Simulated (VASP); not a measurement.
Calculation: PBE GGA, VASP's PBE PAW potentials (set 64) (plane waves; VASP 6.6.1).

VASP ran on this input.

File KPOINTS:
```
Automatic mesh
0
Gamma
9 9 9
0 0 0
```

INCAR:
```
SYSTEM = SiC
PREC = Accurate; ENCUT = 520; LREAL = .False.
LASPH = .True.
EDIFF = 1E-6; NELM = 100; ALGO = Normal
ISMEAR = 0; SIGMA = 0.05
GGA = PE
ISIF = 2
LWAVE = .False.; LCHARG = .False.
```

File POSCAR:
```
SiC
1
    0.0000000000     2.1800000000     2.1800000000
    2.1800000000     0.0000000000     2.1800000000
    2.1800000000     2.1800000000     0.0000000000
Si C
1 1
Direct
  0.0000000000   0.0000000000   0.0000000000
  0.2500000000   0.2500000000   0.2500000000
```

POTCAR, in this order: Si C (PBE.64 set). Program: vasp_std.

The run wrote:

**OSZICAR**
```
       N       E                     dE             d eps       ncg     rms          rms(c)
DAV:   1     0.394228371343E+01    0.39423E+01   -0.40155E+03   584   0.825E+02
DAV:   2    -0.165636053645E+02   -0.20506E+02   -0.18528E+02   800   0.106E+02
DAV:   3    -0.169082562605E+02   -0.34465E+00   -0.34465E+00   672   0.169E+01
DAV:   4    -0.169093762696E+02   -0.11200E-02   -0.11200E-02   824   0.101E+00
DAV:   5    -0.169093784853E+02   -0.22157E-05   -0.22157E-05   712   0.262E-02    0.880E+00
DAV:   6    -0.151188632554E+02    0.17905E+01   -0.76064E+00   616   0.157E+01    0.387E+00
DAV:   7    -0.150653107902E+02    0.53552E-01   -0.34007E-01   856   0.414E+00    0.178E+00
DAV:   8    -0.150575943174E+02    0.77165E-02   -0.18740E-02   568   0.126E+00    0.162E-01
DAV:   9    -0.150578874425E+02   -0.29313E-03   -0.77819E-04   888   0.242E-01    0.103E-01
DAV:  10    -0.150579974083E+02   -0.10997E-03   -0.20653E-04   728   0.114E-01    0.219E-02
DAV:  11    -0.150579983120E+02   -0.90366E-06   -0.41268E-05   704   0.395E-02    0.548E-03
DAV:  12    -0.150579984639E+02   -0.15197E-06   -0.16270E-06   496   0.989E-03
   1 F= -.15057998E+02 E0= -.15057998E+02  d E =-.245795E-16
```

### OUTCAR
```
------------------------ aborting loop because EDIFF is reached ----------------------------------------
  FORCE on cell =-STRESS in cart. coord.  units (eV):
  Direction    XX          YY          ZZ          XY          YZ          ZX
  --------------------------------------------------------------------------------------
  Total        0.3766964      0.3766964      0.3766964     -0.0000000      0.0000000     -0.0000000
  in kB       29.1274551     29.1274551     29.1274551     -0.0000000      0.0000000     -0.0000000
  external PRESSURE =      29.1274551 kB  Pullay stress =       0.0000000 kB
  volume of cell :       20.72
      direct lattice vectors                 reciprocal lattice vectors
     0.000000000  2.180000000  2.180000000    -0.229357798  0.229357798  0.229357798
     2.180000000  0.000000000  2.180000000     0.229357798 -0.229357798  0.229357798
     2.180000000  2.180000000  0.000000000     0.229357798  0.229357798 -0.229357798
  FREE ENERGIE OF THE ION-ELECTRON SYSTEM (eV)
  ---------------------------------------------------
  free  energy   TOTEN  =       -15.0579984639 eV

  energy  without entropy=      -15.0579984639  energy(sigma->0) =      -15.05799846
```
(Selected blocks of OUTCAR.)

**OUTCAR**
```
 val. band max:        8.0916354831   @ k =   0.0000   0.0000   0.0000

 cond. band min:       9.5949774623   @ k =   0.4444   0.4444   0.0000


 Fermi energy:         8.3617437264

 k-point     1 :       0.0000    0.0000    0.0000
  band No.  band energies     occupation
      1      -7.3009      2.00000
      2       8.0916      2.00000
      3       8.0916      2.00000
      4       8.0916      2.00000
      5      14.3094      0.00000
      6      15.3894      0.00000
      7      15.3894      0.00000
      8      15.3894      0.00000

 k-point     2 :       0.1111    0.0000    0.0000
  band No.  band energies     occupation
      1      -7.0602      2.00000
      2       6.8791      2.00000
      3       7.9293      2.00000
      4       7.9293      2.00000
      5      14.5704      0.00000
      6      15.6800      0.00000
      7      15.6800      0.00000
      8      15.7647      0.00000

 k-point     3 :       0.2222    0.0000    0.0000
  band No.  band energies     occupation
      1      -6.3517      2.00000
      2       4.4500      2.00000
      3       7.5770      2.00000
      4       7.5770      2.00000
      5      14.1878      0.00000
      6      16.0116      0.00000
      7      16.0116      0.00000
      8      17.1314      0.00000

 k-point     4 :       0.3333    0.0000    0.0000
  band No.  band energies     occupation
      1      -5.2377      2.00000
      2       1.9222      2.00000
      3       7.2486      2.00000
      4       7.2486      2.00000
      5      13.7658      0.00000
      6      15.7283      0.00000
      7      15.7283      0.00000
      8      18.0000      0.00000

 k-point     5 :       0.4444    0.0000    0.0000
  band No.  band energies     occupation
      1      -4.0082      2.00000
      2      -0.0692      2.00000
      3       7.0640      2.00000
      4       7.0640      2.00000
      5      13.5413      0.00000
      6      15.3667      0.00000
      7      15.3667      0.00000
...
```

The compound is SiC in the zinc blende structure. The cell was not relaxed at this level. The k-mesh misses the X point, where zinc blende SiC has its conduction band minimum. The minimum printed is only the lowest on the mesh, so the gap read from it is too large for PBE.
